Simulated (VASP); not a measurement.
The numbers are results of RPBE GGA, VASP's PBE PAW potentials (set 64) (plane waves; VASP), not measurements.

The input files of a VASP run:

POSCAR:
```
VN
1
    0.0000000000     2.0700000000     2.0700000000
    2.0700000000     0.0000000000     2.0700000000
    2.0700000000     2.0700000000     0.0000000000
V N
1 1
Direct
  0.0000000000   0.0000000000   0.0000000000
  0.5000000000   0.5000000000   0.5000000000
```

File KPOINTS:
```
Automatic mesh
0
Gamma
14 14 14
0 0 0
```

### INCAR
```
ALGO = Normal
EDIFF = 1E-6
EDIFFG = -0.01
ENCUT = 520
GGA = RP
IBRION = 2
ISIF = 3
ISMEAR = 1
LASPH = .TRUE.
LCHARG = .FALSE.
LMAXMIX = 4
LREAL = .FALSE.
LWAVE = .FALSE.
NELM = 100
NSW = 60
PREC = Accurate
SIGMA = 0.1
SYSTEM = VN
```

POTCAR, in this order: V_sv N (PBE.64 set). Program: vasp_std.

**Question.** Predict the energy per atom (σ→0), volume per atom, band gap (on the k-mesh).

**Answer.** 
```json
{
  "energy per atom (σ→0)": "-9.139 eV/atom",
  "band gap (on the k-mesh)": "none (metal, semimetal or under 0.01 eV)",
  "volume_per_atom": "8.91 Å^3/atom"
}
```

### OSZICAR
```
...
DAV:   1    -0.182859794743E+02   -0.89776E-02   -0.18678E-01  2709   0.682E+00    0.109E+00
DAV:   2    -0.182803085732E+02    0.56709E-02   -0.40639E-02  2709   0.317E+00    0.382E-01
DAV:   3    -0.182778759209E+02    0.24327E-02   -0.78213E-03  3077   0.111E+00    0.168E-01
DAV:   4    -0.182776334309E+02    0.24249E-03   -0.12808E-03  2939   0.473E-01    0.687E-02
DAV:   5    -0.182776309284E+02    0.25025E-05   -0.76708E-05  2719   0.110E-01    0.198E-02
DAV:   6    -0.182776235394E+02    0.73891E-05   -0.26162E-05  2979   0.471E-02    0.770E-03
DAV:   7    -0.182776233872E+02    0.15216E-06   -0.73383E-07  1368   0.100E-02
   3 F= -.18277623E+02 E0= -.18277658E+02  d E =-.326729E-03
```

The compound is VN in the rock salt structure, which distorts at low temperature. This run relaxes it. Symmetry was kept, so distortions that lower it aren't found. The run is not spin-polarised, so no magnetic state was tried. VASP warned that the highest band is occupied, so more bands are needed.
